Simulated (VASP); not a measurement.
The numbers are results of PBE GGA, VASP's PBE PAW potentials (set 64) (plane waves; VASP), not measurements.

A VASP calculation is set up with these files.

**KPOINTS**
```
K-points
0
gamma
  13 13 13
0 0 0
```

**POSCAR**
```
NbN
1
    0.0000000000     2.2389000000     2.2389000000
    2.2389000000     0.0000000000     2.2389000000
    2.2389000000     2.2389000000     0.0000000000
Nb N
1 1
Direct
  0.0000000000   0.0000000000   0.0000000000
  0.5000000000   0.5000000000   0.5000000000
```

**INCAR**
```
SYSTEM = NbN
PREC = Accurate
ENCUT = 520
EDIFF = 1E-6
NELM = 100
ALGO = Normal
LREAL = .FALSE.
LASPH = .TRUE.
ISMEAR = 1
SIGMA = 0.1
GGA = PE
LMAXMIX = 4
LWAVE = .FALSE.
LCHARG = .FALSE.
ISIF = 2
ISYM = 0
```

POTCAR, in this order: Nb_sv N (PBE.64 set). Program: vasp_std.

Problem. What will the output report for the number of irreducible k-points (NKPTS), number of bands (NBANDS), largest plane-wave count, FFT grid (NGX, NGY, NGZ)?

Solution. 
```yaml
number of irreducible k-points (NKPTS): 1099
number of bands (NBANDS): 13
largest_plane_wave_count: 620
FFT grid (NGX, NGY, NGZ): 24 × 24 × 24
```

The compound is NbN in the rock salt structure, the cubic δ form, which competes with hexagonal ones. The cell was not relaxed at this level. The run is one of a series of settings (ISYM = 0 against the base run), some of them coarse on purpose. VASP warned that the highest band is occupied, so more bands are needed.
